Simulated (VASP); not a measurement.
Consider the following.

```yaml
crystal:
  lattice:
    - [4.02128, -2.19293, -0.00189]
    - [4.02128, 2.19293, -0.00189]
    - [2.82710, 0.00000, 3.60376]
  atoms:
    - { symbol: Sb, position: [0.23296, 0.23296, 0.23296] }
    - { symbol: Sb, position: [0.76393, 0.76393, 0.76703] }
```

The numbers are results of PBE GGA, VASP's PBE PAW potentials (set 64) (plane waves; VASP 6.6.1), not measurements. Numerical set-up: 480 eV cut-off, 8×8×8 Γ-centred mesh, Gaussian smearing of 0.050 eV, potentials Sb.

Which forces act on the atoms, in eV/Å?

```json
[
 {"atom": "Sb1", "Fx": "-0.121", "Fy": "0.000", "Fz": "-0.025"},
 {"atom": "Sb2", "Fx": "0.121", "Fy": "0.000", "Fz": "0.025"}
]
```

Give the stress tensor in GPa (positive for a compressed cell).

```
-0.36   0.00   0.05
 0.00  -0.21   0.00
 0.05   0.00  -0.23
```
The pressure is its mean diagonal, -0.27 GPa.

The compound is Sb in the a7 structure. This cell was strained or had an atom moved on purpose.
